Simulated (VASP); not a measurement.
Computed with optB86b-vdW, VASP's PBE PAW potentials (set 64) (plane waves; VASP 6.6.1).

VASP input:

POSCAR:
```
HgS
1.0
  0.0000000000   2.9741922798   2.9741922798
  2.9741922798   0.0000000000   2.9741922798
  2.9741922798   2.9741922798   0.0000000000
Hg S
1 1
direct
  0.0000000000   0.0000000000   0.0000000000
  0.2500000000   0.2500000000   0.2500000000
```

**KPOINTS**
```
Automatic mesh
0
Gamma
10 10 10
0 0 0
```

INCAR:
```
AGGAC = 0.0
ALGO = Normal
EDIFF = 1E-6
EDIFFG = -0.01
ENCUT = 520
GGA = MK
IBRION = 2
ISIF = 3
ISMEAR = 1
LASPH = T
LCHARG = F
LMAXMIX = 6
LREAL = F
LUSE_VDW = T
LWAVE = F
NELM = 100
NSW = 60
PARAM1 = 0.1234
PARAM2 = 1.0
PREC = Accurate
SIGMA = 0.1
SYSTEM = HgS
```

POTCAR, in this order: Hg S (PBE.64 set). Program: vasp_std.

Unless said otherwise, spin-orbit coupling is left out, though it shifts the bands of the heavy elements here.

### Question
Estimate the energy per atom (σ→0), band gap (on the k-mesh).

### Answer

```
Quantity                                                    Result
------------------------  ----------------------------------------
energy per atom (σ→0)                               -0.213 eV/atom
band gap (on the k-mesh)  none (metal, semimetal or under 0.01 eV)
```

File OSZICAR:
```
...
DAV:   8    -0.427062412039E+00    0.20321E-02   -0.19028E-02  1327   0.204E+00    0.284E-01
DAV:   9    -0.426652076845E+00    0.41034E-03   -0.28358E-03  1407   0.900E-01    0.919E-02
DAV:  10    -0.426675510220E+00   -0.23433E-04   -0.24023E-04  1287   0.191E-01    0.665E-02
DAV:  11    -0.426679218544E+00   -0.37083E-05   -0.17945E-05  1382   0.357E-02    0.663E-02
DAV:  12    -0.426684186260E+00   -0.49677E-05   -0.76308E-06  1287   0.189E-02    0.323E-02
DAV:  13    -0.426691143581E+00   -0.69573E-05   -0.81198E-06  1242   0.291E-02    0.213E-02
DAV:  14    -0.426690977023E+00    0.16656E-06   -0.26501E-07   731   0.486E-03
   1 F= -.42669098E+00 E0= -.42675539E+00  d E =-.426691E+00
```

The compound is HgS in the zinc blende structure, metacinnabar; cinnabar is the stable form. It was relaxed first, which changed the volume by +5 %. The start is the result of an earlier pass.
